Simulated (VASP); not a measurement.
Here is a VASP 6.6.1 calculation.

File INCAR:

```
PREC = Accurate
ENCUT = 400
EDIFF = 1E-6
ISMEAR = 0
SIGMA = 0.005
LREAL = False
LASPH = True
NELM = 100
ALGO = Fast
ISIF = 2
LWAVE = False
LCHARG = False
GGA = MK
LUSE_VDW = True
AGGAC = 0.0
PARAM1 = 0.1234
PARAM2 = 1.0
NBANDS = 32
ISYM = 0
```

KPOINTS

```
Automatic mesh
0
Gamma
  1 1 1
```

File POSCAR:

```
ZnH10C4
1.0
   16.6376554126      0.0000000000      0.0000000000
    0.0000000000     17.1376554126      0.0000000000
    0.0000000000      0.0000000000     17.6376554126
Zn C H
1 4 10
Direct
    0.5248000000      0.4857000000      0.4869000000
    0.4600000000      0.3927000000      0.5033000000
    0.3706000000      0.4016000000      0.4834000000
    0.5886000000      0.5795000000      0.4709000000
    0.5895000000      0.6367000000      0.5381000000
    0.4667000000      0.3754000000      0.5632000000
    0.4868000000      0.3447000000      0.4702000000
    0.3416000000      0.4480000000      0.5165000000
    0.3366000000      0.3476000000      0.4943000000
    0.3617000000      0.4162000000      0.4233000000
    0.5657000000      0.6089000000      0.4197000000
    0.6504000000      0.5614000000      0.4569000000
    0.5288000000      0.6571000000      0.5527000000
    0.6257000000      0.6890000000      0.5258000000
    0.6148000000      0.6100000000      0.5894000000
```

Potentials or basis: VASP PAW PBE potentials, release 64 (Zn, C, H).

The run is started by

```bash
$ cat potpaw_PBE.64/Zn/POTCAR potpaw_PBE.64/C/POTCAR potpaw_PBE.64/H/POTCAR > POTCAR
$ mpirun -np 4 vasp_gam > vasp.out
```

**Question.** Predict the gap between the frontier levels.

**Answer.** 4.37 eV.

**Question.** What does it give for the largest force?

**Answer.** 0.158 eV/Å.

Forces on the atoms (eV/Å):
```
Zn   0.002  0.022 -0.006
C   -0.015  0.050 -0.008
C    0.076 -0.027 -0.011
C   -0.051 -0.003  0.115
C   -0.020 -0.056 -0.130
H    0.003 -0.015  0.096
H    0.031 -0.065 -0.063
H   -0.052  0.112  0.094
H   -0.047 -0.104  0.022
H   -0.004  0.025 -0.120
H   -0.052  0.055 -0.091
H    0.112 -0.038 -0.018
H   -0.112  0.028  0.021
H    0.070  0.088 -0.028
H    0.058 -0.074  0.126
```

Caveat: the PAW data sets were made with another functional, which shifts forces and pressure a little.

The optB86b-vdW single point behind this (15 atoms in its input) took 17 min (wall time) on 4 MPI ranks of Intel Xeon Platinum 8488C (Sapphire Rapids). The host was shared, so the time is rough.
